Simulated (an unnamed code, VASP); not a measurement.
# SbSeI (1T SbSeI monolayer) in two plane-wave programs

One calculation is typed for both programs; each brings its own data sets. How far apart do they land? Of the first pair: The structure shown is the start of the unnamed-code relaxation below; VASP solves that cell, so the two are compared at the walk's first step.

Main program and level: unnamed code; plane waves, with VASP 6.6.1 beside it; PBE.

## 1. Starting point

The cell holds 3 atoms: 1 Sb, 1 Se and 1 I. Its edges and angles: a = 3.684 Å, b = 3.684 Å, c = 16.090 Å, α = 90.0°, β = 90.0°, γ = 120.0°. As first built, before any earlier steps moved the atoms or strained the cell (in the runner's words): own sheet built from covalent radii; start for a relaxation. Vacuum lies along c.

## 2. The unnamed code: relaxation, PBE

The unnamed code runs on its default PAW (the set named soft_2) files.

The two programs are compared at the cell with which this relaxation starts, whose forces are those of its first step.

input.yaml reads:

```yaml
crystal:
  lattice:
    - [3.68382, 0.0, 0.0]
    - [-1.84191, 3.190282, 0.0]
    - [0.0, 0.0, 16.09]
  atoms:
    - { symbol: Sb, position: [0.0, 0.0, 0.50657423] }
    - { symbol: Se, position: [0.33333333, 0.66666667, 0.59266879] }
    - { symbol: I, position: [0.66666667, 0.33333333, 0.40075698] }
kpoints:
  mp_grid: { grid: [5, 5, 1] }
scf:
  occupations: { method: fermi_dirac, width: 0.05 }
  max_iter: 100
hamiltonian:
  xc: pbe
relax:
  adjacent_minimum: "off"
  f_tol: 0.05
  max_steps: 40
  cell: { fix: [c, alpha, beta] }
```

The run is started by

```bash
dft run input.yaml --threads 4 --pin off --max-ram 10240MiB --backend cpu --events-out ev --progress --plain --runs-dir out
```

Numbers of over 12 decimals in the logs are rounded to 6 here.

What it wrote:

```text
Engine: dft, aarch64-unknown-linux-gnu
Pseudopotentials: kind: paw
Pseudopotential: Sb, paw, valence charge 15, recommended cutoff 420 eV (normal), Sb.paw
Pseudopotential: Se, paw, valence charge 16, recommended cutoff 420 eV (normal), Se.paw
Pseudopotential: I, paw, valence charge 17, recommended cutoff 420 eV (normal), I.paw
Functional definition: PBE
  parameter kappa = 0.804
  parameter beta = 0.066725
  exchange = pbe_x(kappa = kappa, mu = beta*pi^2/3)
  correlation = pbe_c(beta = beta)
Crystal: 3 atoms, lattice volume = 189.097 Å³
Basis set: ecut = 420 eV, 3701 PW (Γ), exchange–correlation on 50×50×216 points (8 copies of the dense FFT grid, shifted against one another)
Bands: 29, of which v1, the nominal top of the filled ones, is band 24 counted from 1 (23 counted from 0)
Symmetry: 6 space group operations
Space group: P3m1 (ITA 156), of the structure as read, at distance tolerance 5.7e-5 Å
k-points: 5 of 25 (time reversal used)
Non-local potential: Sb, projectors of the file, l = 0: 2, l = 1: 2, l = 2: 2, l = 3: 2
Non-local potential: Se, projectors of the file, l = 0: 2, l = 1: 2, l = 2: 3, l = 3: 1
Non-local potential: I, projectors of the file, l = 0: 2, l = 1: 2, l = 2: 2, l = 3: 2
PAW form: soft (Blöchl's): semilocal exchange-correlation on the pseudo side does not see the compensation charge
PAW one-centre angular grid: Sb, 590 points (default); XC on 64 Gauss nodes
PAW one-centre angular grid: Se, 590 points (default); XC on 64 Gauss nodes
PAW one-centre angular grid: I, 590 points (default); XC on 64 Gauss nodes
Initial density: superposition of atomic densities (neutral atoms: chi_scale 0, normalization atom), corrected by the library's trained network
Initial wavefunctions: pseudopotential atomic-orbital guess
Functional: x = pbe(κ = 0.804, μ = 0.219515), c = pbe(β = 0.066725)
SCF iter   1: F=—  HF=-19464.647060 eV  |F-HF|=—  |Δ(HF+E_count)|=         —  Δρ=1.81e-3  dr2=1.88e-2  ethr=1.77e-3  ⟨swp⟩=9.8  Hψ=802  notcnv=0
preconditioner: auto → Resta (q_TF=auto, 2.171 Å⁻¹)  ε∞=2.2  [insulator: Δε(μ)=1.123 eV  Ē_g=10.551 eV  σ=0.050 eV  W_gap=1.00  n_scr=40 (ndim 8)  ℏωp=11.5 eV  f_vac=0.599  D(μ)=0.00/eV (n_scr^D=0)  ε∞_Penn≈2.2  vacuum switching on, ρ_ref=8.1e-3 e/Å³]
SCF iter   2: F=—  HF=-19464.647056 eV  |F-HF|=—  |Δ(HF+E_count)|=   3.51e-6  Δρ=1.32e-3  dr2=1.78e-2  ethr=3.91e-5  ⟨swp⟩=3.6  Hψ=325  notcnv=0  defer=2
SCF iter   3: F=—  HF=-19464.645520 eV  |F-HF|=—  |Δ(HF+E_count)|=   1.54e-3  Δρ=6.65e-4  dr2=2.71e-3  ethr=3.71e-5  ⟨swp⟩=2.0  Hψ=180  notcnv=0  defer=2
SCF iter   4: F=—  HF=-19464.645720 eV  |F-HF|=—  |Δ(HF+E_count)|=   2.00e-4  Δρ=2.97e-4  dr2=2.49e-4  ethr=5.64e-6  ⟨swp⟩=2.0  Hψ=183  notcnv=0  defer=2
SCF iter   5: F=—  HF=-19464.645799 eV  |F-HF|=—  |Δ(HF+E_count)|=   7.89e-5  Δρ=1.45e-4  dr2=4.88e-5  ethr=5.19e-7  ⟨swp⟩=2.0  Hψ=196  notcnv=0  defer=2
SCF iter   6: F=—  HF=-19464.645861 eV  |F-HF|=—  |Δ(HF+E_count)|=   6.18e-5  Δρ=2.84e-5  dr2=1.72e-6  ethr=1.02e-7  ⟨swp⟩=2.2  Hψ=204  notcnv=0  defer=2
SCF iter   7: F=—  HF=-19464.645862 eV  |F-HF|=—  |Δ(HF+E_count)|=   1.59e-6  Δρ=7.69e-6  dr2=1.64e-7  ethr=3.58e-9  ⟨swp⟩=2.0  Hψ=213  notcnv=0  defer=2
SCF iter   8: F=-19464.645863 eV  HF=-19464.645863 eV  |F-HF|=1.18e-8  |Δ(HF+E_count)|=   3.50e-7  Δρ=1.77e-6  dr2=6.82e-9  ethr=2.08e-10  ⟨swp⟩=5.2  Hψ=539  notcnv=0
SCF 1 converged in 8 iterations: F = -19464.645863 eV  dr2 = 6.82e-9
  greatest PAW one-centre occupation: 1.000 electrons in one spin orbital (limit 2), on the Se atom at site 1 (counted from 0), in its partial waves of l = 2
relax step   1: F+E_penalty+E_count = -19464.64586280 eV  Δ(F+E_penalty+E_count) = +0.000e0 eV  max|allowed force component| = 5.532e0 eV/Å  Δτ_max = 0.0000 Å  P = +13.152 GPa  Ω = 189.097 Å³  fix = [c, alpha, beta]  reactions: c +12.182 GPa  (8 SCF iters, dr2 threshold 1.00e-7 eV, accepted)
[...]
relax step   7: F+E_penalty+E_count = -19467.38071143 eV  Δ(F+E_penalty+E_count) = -1.073e-2 eV  max|allowed force component| = 1.093e-2 eV/Å  Δτ_max = 0.0000 Å  P = +0.092 GPa  Ω = 239.848 Å³  fix = [c, alpha, beta]  reactions: c +0.012 GPa  stress off target by 1.32e-1 GPa on what of the cell is left free  SCF on the basis re-selected at this cell (its energy is not comparable with the rows above)  (9 SCF iters)
[...]
relax step   8: F+E_penalty+E_count = -19467.38144550 eV  Δ(F+E_penalty+E_count) = -7.341e-4 eV  max|allowed force component| = 1.404e-2 eV/Å  Δτ_max = 0.0063 Å  P = +0.021 GPa  Ω = 241.475 Å³  energy of the carried Pulay correction = -8.280e-5 eV  fix = [c, alpha, beta]  reactions: c -0.004 GPa  (6 SCF iters, dr2 threshold 4.37e-8 eV, accepted)
[...]
relax step   9: F+E_penalty+E_count = -19467.38151920 eV  Δ(F+E_penalty+E_count) = -7.370e-5 eV  max|allowed force component| = 1.403e-2 eV/Å  Δτ_max = 0.0000 Å  P = +0.021 GPa  Ω = 241.475 Å³  fix = [c, alpha, beta]  reactions: c -0.004 GPa  stress off target by 3.37e-2 GPa on what of the cell is left free  SCF on the basis re-selected at this cell (its energy is not comparable with the rows above)  (7 SCF iters)
basis re-selected at this cell: Δ(F+E_penalty+E_count) = -7.370e-5 eV, ΔP = -0.000 GPa vs the last step (what re-selecting the basis moved, of the pressure what is left beyond the Pulay correction that the steps carried, after the strain that the cell walked since its last selection, with what the two solves' SCF thresholds leave and, on support functions, any second-order correction that the steps lacked; it is no m [...]
SCF converged after 7 iterations
Free energy (F): -19467.381519 eV
Harris-Foulkes:  -19467.381519 eV  (|F-HF|=9.97e-10)
Internal energy: -19467.381519 eV  (E = F + TS)
E sigma→0 (E₀):  -19467.381519 eV
Entropy (-TS):   -0.000000 eV (-0.000 meV/atom)
Fermi energy:    0.101216 eV
--- Per-component energies (eV) ---
  E_band       = -1320.694191
  E_kinetic    = 511.212828
  E_local      = -22364.308448  (includes V_loc(G=0)·N_el)
  E_nonlocal   = -326.060876
  E_hartree    = 10933.501933
  E_xc         = -369.593886
  E_vxc        = -321.251536  (∫ρ·V_xc dr)
  E_paw        = -11300.209424  (= ΣΔE_a)
  E_vpaw       = -687.290056  (= ΣTr[D̂ρ^β])
  E_aug_tail   = -0.000607  (compensation charges beyond the density's cutoff)
  E_ewald      = 3448.076961
  E_smearing   = -0.000000  (= −TS)
  E_closure    = -0.000000  (closes the sum)
  Σ components = -19467.381519   (vs F -19467.381519, Δ=0.00e0)
--- Forces (eV/Å), atoms counted from 1 ---
  atom   1  Sb    -0.00000000     0.00000000    -0.01402914
  atom   2  Se     0.00000000    -0.00000000     0.00660065
  atom   3  I      0.00000000     0.00000000     0.00742809
  max |Σ_I F_I| component: 3.94e-7 eV/Å
--- Stress (GPa, compression-positive) ---
        0.033670       0.000000      -0.000000
        0.000000       0.033670      -0.000000
       -0.000000      -0.000000      -0.004018
  P = ⅓ Tr σ = 0.0211 GPa (0.211 kbar)
--- Relaxed structure (7 steps of the walk, 7 accepted, 2 SCFs on fresh bases) ---
  F+E_penalty+E_count = -19467.38151920 eV   max|allowed force component| = 1.403e-2 eV/Å   (the final SCF, on the basis selected at the relaxed cell)
  cell:  # Å, volume = 241.4750 Å³
    - [4.162869, 1.7728365815725365e-17, 0]
    - [-2.081434, 3.605150, 0]
    - [0, 0, 16.09]
  atoms:
    - { symbol: Sb, position: [1.0842199784852502e-18, 0, 0.513282] }
    - { symbol: Se, position: [0.333333, 0.666667, 0.604850] }
    - { symbol: I, position: [0.666667, 0.333333, 0.381868] }
```

Elapsed: 6.5 s, on 4 threads of Arm Neoverse V2, shared host; peak memory 0.61 GiB.

In the SCF lines HF is the Harris–Foulkes energy and dr2 the Hartree energy of the density residual, in eV; the loop may stop once dr2 is under the threshold and the program's other checks hold. Hψ counts applications of the Hamiltonian.

## 3. VASP: single point, PBE, start cell, pair 1

The same cell, functional, mesh and smearing now go to VASP, with its own data sets.

Lines of VASP's logs that name or quote its potential files are left out.

INCAR reads:

```
SYSTEM = SbSeI
ALGO = Normal
EDIFF = 1E-6
ENCUT = 520
GGA = PE
ISIF = 2
ISMEAR = -1
LASPH = .True.
LCHARG = .False.
LREAL = .False.
LWAVE = .False.
NBANDS = 16
NELM = 100
PREC = Accurate
SIGMA = 0.05
```

POSCAR reads:

```
SbSeI
1.0
    3.6838200000      0.0000000000      0.0000000000
   -1.8419100000      3.1902820000      0.0000000000
    0.0000000000      0.0000000000     16.0900000000
Sb Se I
1 1 1
Direct
    0.0000000000      0.0000000000      0.5065742300
    0.3333333300      0.6666666700      0.5926687900
    0.6666666700      0.3333333300      0.4007569800
```

KPOINTS reads:

```
k-points
0
Gamma
  5 5 1
  0 0 0
```

Potentials, in the order of the species: Sb, Se and I (PBE family, release 64).

The run is started by

```bash
mpirun -np 1 vasp_std > vasp.out
```

What it wrote:

```text
[banner, memory and clock lines left out]
POSCAR found type information on POSCAR SbSeI
 POSCAR found :  3 types and       3 ions
 LDA part: xc-table for (Slater+PW92), standard interpolation
 POSCAR, INCAR and KPOINTS ok, starting setup
 FFT: planning ... GRIDC
 FFT: planning ... GRID_SOFT
 FFT: planning ... GRID
 WAVECAR not read
 entering main loop
N       E                     dE             d eps       ncg     rms          rms(c)
DAV:   1     0.128623958410E+03    0.12862E+03   -0.60468E+03   160   0.831E+02
DAV:   2     0.439697022334E+01   -0.12423E+03   -0.11513E+03   248   0.151E+02
DAV:   3    -0.728316426879E+01   -0.11680E+02   -0.11606E+02   192   0.561E+01
DAV:   4    -0.756269666928E+01   -0.27953E+00   -0.27945E+00   232   0.103E+01
DAV:   5    -0.756725282263E+01   -0.45562E-02   -0.45561E-02   224   0.131E+00    0.957E+00
DAV:   6    -0.733410675599E+01    0.23315E+00   -0.70391E-01   208   0.523E+00    0.608E+00
DAV:   7    -0.732772529756E+01    0.63815E-02   -0.44010E-01   192   0.344E+00    0.133E+00
DAV:   8    -0.732356100208E+01    0.41643E-02   -0.44939E-02   208   0.129E+00    0.486E-01
DAV:   9    -0.732149418858E+01    0.20668E-02   -0.37812E-03   224   0.372E-01    0.314E-01
DAV:  10    -0.732093845877E+01    0.55573E-03   -0.34636E-03   200   0.273E-01    0.804E-02
DAV:  11    -0.732092069108E+01    0.17768E-04   -0.33507E-04   200   0.113E-01    0.470E-02
DAV:  12    -0.732092287029E+01   -0.21792E-05   -0.34546E-05   176   0.366E-02    0.306E-02
DAV:  13    -0.732093600266E+01   -0.13132E-04   -0.42081E-05   168   0.305E-02    0.935E-03
DAV:  14    -0.732095329488E+01   -0.17292E-04   -0.47138E-06   184   0.117E-02    0.783E-03
DAV:  15    -0.732099191200E+01   -0.38617E-04   -0.94014E-06   176   0.114E-02    0.808E-03
DAV:  16    -0.732101809305E+01   -0.26181E-04   -0.33057E-06   192   0.780E-03    0.817E-03
DAV:  17    -0.732103534227E+01   -0.17249E-04   -0.81441E-07   160   0.474E-03    0.222E-03
DAV:  18    -0.732104090769E+01   -0.55654E-05   -0.18609E-07   160   0.215E-03    0.124E-03
DAV:  19    -0.732104723714E+01   -0.63294E-05   -0.13653E-07   144   0.144E-03    0.572E-04
DAV:  20    -0.732105066611E+01   -0.34290E-05   -0.11766E-07   152   0.961E-04    0.758E-04
DAV:  21    -0.732105149577E+01   -0.82967E-06   -0.37534E-08   152   0.504E-04
   1 F= -.73210515E+01 E0= -.73210491E+01  d E =-.477195E-05
```

(Continued in part 2 of 2.)

[Lines on the potential files, build, host, timing and source positions are cut from VASP's logs without a mark.]

[Logs are printed without paths, hosts, clocks, repeated set-up lines and the standing remarks that a program may print on its own settings, such as how far it seeks lower states.]

[Hosts, paths, dates, database ids (printed as entryN), source tags and the programs' standing remarks are cut or masked in the printed files.]

[VASP runs that did not converge can be left out without a line of their own.]
